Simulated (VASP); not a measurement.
# Ca3Ti (Pm-3m) in VASP: single point with PBE

Aim: the single point of Ca3Ti with PBE.

All numbers are computed with VASP 6.6.1; they aren't measurements. Logs are shortened: lines on timing, memory, paths and dates and some standing lists are left out, and cuts for length are marked.

**1. The cell of the first run**

The structure is cubic, space group Pm-3m (No. 221). The conventional cell has a = 5.165 Å, b = 5.165 Å, c = 5.165 Å, α = 90.00°, β = 90.00°, γ = 90.00°. Ti (site symmetry m-3m) has 12 Ca at 3.65 Å within 4.8 Å. Ca (site symmetry 4/mmm) has 4 Ti at 3.65 Å and 8 Ca at 3.65 Å within 4.8 Å.

**2. Single point, PBE**

The input, INCAR:

```
SYSTEM = Ca3Ti
ALGO = Normal
EDIFF = 1E-7
ENCUT = 520
GGA = PE
ISIF = 2
ISMEAR = 0
LASPH = .TRUE.
LCHARG = .TRUE.
LELF = .TRUE.
LREAL = .FALSE.
LVHAR = .TRUE.
LWAVE = .FALSE.
NBANDS = 29
NELM = 80
PREC = Accurate
SIGMA = 0.1
```

The input, KPOINTS:

```
k-points
0
G
  4 4 4
  0 0 0
```

The input, POSCAR:

```
Ca3Ti
1.0
    5.1646517800      0.0000000000      0.0000000000
    0.0000000000      5.1646517800      0.0000000000
    0.0000000000      0.0000000000      5.1646517800
Ti Ca
1 3
Direct
    0.0000000000      0.0000000000      0.0000000000
    0.0000000000      0.5000000000      0.5000000000
    0.5000000000      0.0000000000      0.5000000000
    0.5000000000      0.5000000000      0.0000000000
```

Potentials or basis: VASP PAW PBE potentials, release 64 (Ti_sv, Ca_sv).

On the command line:

```console
$ cat potpaw_PBE.64/Ti_sv/POTCAR potpaw_PBE.64/Ca_sv/POTCAR > POTCAR
$ mpirun -np 1 vasp_std > vasp.out
```

OUTCAR:

```text
SYSTEM = Ca3Ti
   EDIFF = 1E-7
   ENCUT = 520
   GGA = PE
   ISIF = 2
   ISMEAR = 0
   LASPH = .TRUE.
   LREAL = .FALSE.
   NELM = 80
   PREC = Accurate

 ion  position               nearest neighbor table
   1  0.000  0.000  0.000-
   2  0.000  0.500  0.500-
   3  0.500  0.000  0.500-
   4  0.500  0.500  0.000-

  LATTYP: Found a simple cubic cell.
 ALAT       =     5.1646517800

  Lattice vectors:

 A1 = (   5.1646517800,   0.0000000000,   0.0000000000)
 A2 = (   0.0000000000,   5.1646517800,   0.0000000000)
 A3 = (   0.0000000000,   0.0000000000,   5.1646517800)

Analysis of symmetry for initial positions (statically):
=====================================================================
 Subroutine PRICEL returns:
 Original cell was already a primitive cell.

 Routine SETGRP: Setting up the symmetry group for a
 simple cubic supercell.

 Subroutine GETGRP returns: Found 48 space group operations
[... 9 lines left out ...]

 Routine SETGRP: Setting up the symmetry group for a
 simple cubic supercell.

 Subroutine GETGRP returns: Found 48 space group operations
[... 11 lines left out ...]
                                     Primitive cell

  volume of cell :     137.7600

  direct lattice vectors                    reciprocal lattice vectors
     5.164651780  0.000000000  0.000000000     0.193623896  0.000000000  0.000000000
     0.000000000  5.164651780  0.000000000     0.000000000  0.193623896  0.000000000
     0.000000000  0.000000000  5.164651780     0.000000000  0.000000000  0.193623896

  length of vectors
     5.164651780  5.164651780  5.164651780     0.193623896  0.193623896  0.193623896

  position of ions in fractional coordinates (direct lattice)
     0.000000000  0.000000000  0.000000000
     0.000000000  0.500000000  0.500000000
     0.500000000  0.000000000  0.500000000
     0.500000000  0.500000000  0.000000000

  ion indices of the primitive-cell ions
   primitive index   ion index
                 1           1
                 2           2
                 3           3
                 4           4

----------------------------------------------------------------------------------------

 KPOINTS: k-points

Automatic generation of k-mesh.
 Grid dimensions read from file:
 generate k-points for:    4    4    4

 Generating k-lattice:

  Cartesian coordinates                     Fractional coordinates (reciprocal lattice)
     0.048405974  0.000000000  0.000000000     0.250000000  0.000000000  0.000000000
     0.000000000  0.048405974  0.000000000     0.000000000  0.250000000  0.000000000
     0.000000000  0.000000000  0.048405974     0.000000000  0.000000000  0.250000000

  Length of vectors
     0.048405974  0.048405974  0.048405974

  Shift w.r.t. Gamma in fractional coordinates (k-lattice)
     0.000000000  0.000000000  0.000000000

 Subroutine IBZKPT returns following result:
 ===========================================

 Found     10 irreducible k-points:

 Following reciprocal coordinates:
            Coordinates               Weight
  0.000000  0.000000  0.000000      1.000000
  0.250000  0.000000  0.000000      6.000000
  0.500000  0.000000  0.000000      3.000000
  0.250000  0.250000  0.000000     12.000000
  0.500000  0.250000  0.000000     12.000000
  0.500000  0.500000  0.000000      3.000000
  0.250000  0.250000  0.250000      8.000000
  0.500000  0.250000  0.250000     12.000000
  0.500000  0.500000  0.250000      6.000000
  0.500000  0.500000  0.500000      1.000000
   k-points           NKPTS =     10   k-points in BZ     NKDIM =     10   number of bands    NBANDS=     29
   number of dos      NEDOS =    301   number of ions     NIONS =      4
   total plane-waves  NPLWV =  64000
   dimension x,y,z NGX =    40 NGY =   40 NGZ =   40
   dimension x,y,z NGXF=    80 NGYF=   80 NGZF=   80
   ions per type =               1   3
   NGX,Y,Z   is equivalent  to a cutoff of  12.88, 12.88, 12.88 a.u.
   NGXF,Y,Z  is equivalent  to a cutoff of  25.75, 25.75, 25.75 a.u.
 SYSTEM =  Ca3Ti
   PREC   = accura    normal or accurate (medium, high low for compatibility)
   ISTART =      0    job   : 0-new  1-cont  2-samecut
   ICHARG =      2    charge: 1-file 2-atom 10-const
   ISPIN  =      1    spin polarized calculation?
   LNONCOLLINEAR =      F non collinear calculations
   LSORBIT =      F    spin-orbit coupling
   LASPH  =      T    aspherical Exc in radial PAW
   ENCUT  =  520.0 eV  38.22 Ry    6.18 a.u.   9.60  9.60  9.60*2*pi/ulx,y,z
   NELM   =     80;   NELMIN=  2; NELMDL= -5     # of ELM steps
   EDIFF  = 0.1E-06   stopping-criterion for ELM
   LREAL  =      F    real-space projection
   EDIFFG = 0.1E-05   stopping-criterion for IOM
   NSW    =      0    number of steps for IOM
   IBRION =     -1    ionic relax: 0-MD 1-quasi-New 2-CG
   NFREE  =      0    steps in history (QN), initial steepest desc. (CG)
   ISIF   =      2    stress and relaxation
   ISYM   =      2    0-nonsym 1-usesym 2-fastsym
   POTIM  = 0.5000    time-step for ionic-motion
   TEBEG  =    0.0;   TEEND  =   0.0 temperature during run
   PSTRESS=    0.0 pullay stress
   NELECT =      42.0000    total number of electrons
   NUPDOWN=      -1.0000    fix difference up-down
   EMIN   =  10.00;   EMAX   =-10.00  energy-range for DOS
   EFERMI =   0.00;   METHOD = LEGACY
   ISMEAR =     0;   SIGMA  =   0.10  broadening in eV -4-tet -1-fermi 0-gaus
   EFERMI_NEDOS =   21; number of points for ismear=-14 and -15
   IALGO  =     38    algorithm
   IMIX   =      4    mixing-type and parameters
     AMIX     =   0.40;   BMIX     =  1.00
     AMIX_MAG =   1.60;   BMIX_MAG =  1.00
  volume/ion in A,a.u.               =      34.44       232.41
  Fermi-wavevector in a.u.,A,eV,Ry     =   1.101836  2.082168 16.518046  1.214042
  Thomas-Fermi vector in A             =   2.238269
   LORBIT       =      0    0 simple, 1 ext, 2 COOP (PROOUT), +10 PAW based schemes
   GGA     = PE    functional components
   LHFCALC =     F    Hartree Fock is set to
   AEXX    =    0.0000 exact exchange contribution
   IVDW    =     0    specifies the selected vdW correction
   LEPSILON=     F    determine dielectric tensor
   LRPA    =     F    only Hartree local field effects (RPA)
 non-spin polarized calculation
 Gauss-broadening in eV      SIGMA  =   0.10
  energy-cutoff  :      520.00
  volume of cell :      137.76
 maximum number of plane-waves:      3743
 NGX is ok and might be reduce to    40
   NGX = 19   NGY = 19   NGZ = 19

 number of electron      42.0000016 magnetization

 Free energy of the ion-electron system (eV)
  ---------------------------------------------------
  ext. energy  EPLUGINS =         0.00000000
  ---------------------------------------------------
  free energy    TOTEN  =       -11.55638246 eV

  energy without entropy =      -11.48277559  energy(sigma->0) =      -11.51957903

 E-fermi :   2.7749     XC(G=0):  -8.4354

 val. band max:        2.7472594122   @ k =   0.2500   0.0000   0.0000
 cond. band min:       2.8008981806   @ k =   0.2500   0.2500   0.0000
 fundamental gap:      0.0536387684
 Fermi energy:         2.7749377762

 k-point     1 :       0.0000    0.0000    0.0000
  band No.  band energies     occupation
      1     -54.7244      2.00000
      2     -38.6392      2.00000
      3     -38.6050      2.00000
      4     -38.6050      2.00000
      5     -30.9613      2.00000
      6     -30.9613      2.00000
[... 21 lines left out ...]
     28       4.6465      0.00000
     29       4.6465      0.00000

 k-point     2 :       0.2500    0.0000    0.0000
  band No.  band energies     occupation
      1     -54.7244      2.00000
      2     -38.6348      2.00000
      3     -38.6094      2.00000
      4     -38.6050      2.00000
      5     -30.9614      2.00000
      6     -30.9613      2.00000
[... 21 lines left out ...]
     28       4.8594      0.00000
     29       4.8594      0.00000

 k-point     3 :       0.5000    0.0000    0.0000
  band No.  band energies     occupation
      1     -54.7244      2.00000
      2     -38.6278      2.00000
      3     -38.6164      2.00000
      4     -38.6050      2.00000
      5     -30.9615      2.00000
      6     -30.9613      2.00000
[... 21 lines left out ...]
     28       5.0591      0.00000
     29       5.0592      0.00000

 k-point     4 :       0.2500    0.2500    0.0000
  band No.  band energies     occupation
      1     -54.7244      2.00000
      2     -38.6310      2.00000
      3     -38.6107      2.00000
      4     -38.6075      2.00000
      5     -30.9615      2.00000
      6     -30.9614      2.00000
[... 21 lines left out ...]
     28       4.6897      0.00000
     29       4.9932      0.00000

 k-point     5 :       0.5000    0.2500    0.0000
  band No.  band energies     occupation
      1     -54.7244      2.00000
      2     -38.6244      2.00000
      3     -38.6163      2.00000
      4     -38.6083      2.00000
      5     -30.9615      2.00000
      6     -30.9614      2.00000
[... 21 lines left out ...]
     28       4.6103      0.00000
     29       4.9970      0.00000

 k-point     6 :       0.5000    0.5000    0.0000
  band No.  band energies     occupation
      1     -54.7244      2.00000
      2     -38.6163      2.00000
      3     -38.6163      2.00000
      4     -38.6163      2.00000
      5     -30.9616      2.00000
      6     -30.9616      2.00000
[... 21 lines left out ...]
     28       4.5193      0.00000
     29       4.5193      0.00000

 k-point     7 :       0.2500    0.2500    0.2500
  band No.  band energies     occupation
      1     -54.7244      2.00000
      2     -38.6277      2.00000
      3     -38.6106      2.00000
      4     -38.6106      2.00000
      5     -30.9615      2.00000
      6     -30.9615      2.00000
[... 21 lines left out ...]
     28       4.7276      0.00000
     29       4.7276      0.00000

 k-point     8 :       0.5000    0.2500    0.2500
  band No.  band energies     occupation
      1     -54.7244      2.00000
      2     -38.6220      2.00000
      3     -38.6163      2.00000
      4     -38.6106      2.00000
      5     -30.9616      2.00000
      6     -30.9615      2.00000
[... 21 lines left out ...]
     28       4.4592      0.00000
     29       4.8321      0.00000

 k-point     9 :       0.5000    0.5000    0.2500
  band No.  band energies     occupation
      1     -54.7244      2.00000
      2     -38.6163      2.00000
      3     -38.6163      2.00000
      4     -38.6163      2.00000
      5     -30.9616      2.00000
      6     -30.9616      2.00000
[... 21 lines left out ...]
     28       4.3758      0.00000
     29       4.3758      0.00000

 k-point    10 :       0.5000    0.5000    0.5000
  band No.  band energies     occupation
      1     -54.7244      2.00000
      2     -38.6162      2.00000
      3     -38.6162      2.00000
      4     -38.6162      2.00000
      5     -30.9616      2.00000
      6     -30.9616      2.00000
[... 21 lines left out ...]
     28       4.1272      0.00000
     29       4.1272      0.00000

------------------------ aborting loop because EDIFF is reached ----------------------------------------

  FORCE on cell =-STRESS in cart. coord.  units (eV):
  Direction    XX          YY          ZZ          XY          YZ          ZX
  --------------------------------------------------------------------------------------
  -------------------------------------------------------------------------------------
  Total       -0.5919620     -0.5919620     -0.5919620      0.0000000      0.0000000      0.0000000
  in kB       -6.8846404     -6.8846404     -6.8846404      0.0000000      0.0000000      0.0000000
  external PRESSURE =      -6.8846404 kB  Pullay stress =       0.0000000 kB

 VOLUME and BASIS-vectors are now :
 -----------------------------------------------------------------------------
  energy-cutoff  :      520.00
  volume of cell :      137.76
      direct lattice vectors                 reciprocal lattice vectors
     5.164651780  0.000000000  0.000000000     0.193623896  0.000000000  0.000000000
     0.000000000  5.164651780  0.000000000     0.000000000  0.193623896  0.000000000
     0.000000000  0.000000000  5.164651780     0.000000000  0.000000000  0.193623896

 POSITION                                       TOTAL-FORCE (eV/Angst)
 -----------------------------------------------------------------------------------
      0.00000      0.00000      0.00000         0.000000      0.000000      0.000000
      0.00000      2.58233      2.58233         0.000000      0.000000      0.000000
      2.58233      0.00000      2.58233         0.000000      0.000000      0.000000
      2.58233      2.58233      0.00000         0.000000      0.000000      0.000000
 -----------------------------------------------------------------------------------
    total drift:                               -0.000000      0.000000     -0.000000

  FREE ENERGIE OF THE ION-ELECTRON SYSTEM (eV)
  ---------------------------------------------------
  free  energy   TOTEN  =       -11.5563824584 eV

  energy  without entropy=      -11.4827755942  energy(sigma->0) =      -11.51957903
```

Wall time 33 s (1 thread of Intel Xeon 6975P-C (Granite Rapids), shared host); peak memory 0.25 GiB.

What came out:

```yaml
Free_energy: -11.5564 eV
Pressure: -0.7 GPa
Band_gap_on_the_k_mesh: zero (bands 21 and 22 overlap by 0.23 eV)
```

Levels at points of the mesh, in eV from the Fermi level:
| k point | band 18 | band 19 | band 20 | band 21 | band 22 | band 23 |
| --- | --- | --- | --- | --- | --- | --- |
| (0.00, 0.00, 0.00) | -0.80 | -0.80 | -0.78 | -0.09 | -0.09 | -0.09 |
| (0.50, 0.00, 0.00) | -2.68 | -0.35 | 0.06 | 0.06 | 0.14 | 0.17 |
| (0.50, 0.50, 0.00) | -1.46 | -1.39 | -1.39 | 0.13 | 0.13 | 0.28 |
| (0.50, 0.50, 0.50) | -1.09 | -1.09 | -1.09 | 0.07 | 0.07 | 0.07 |
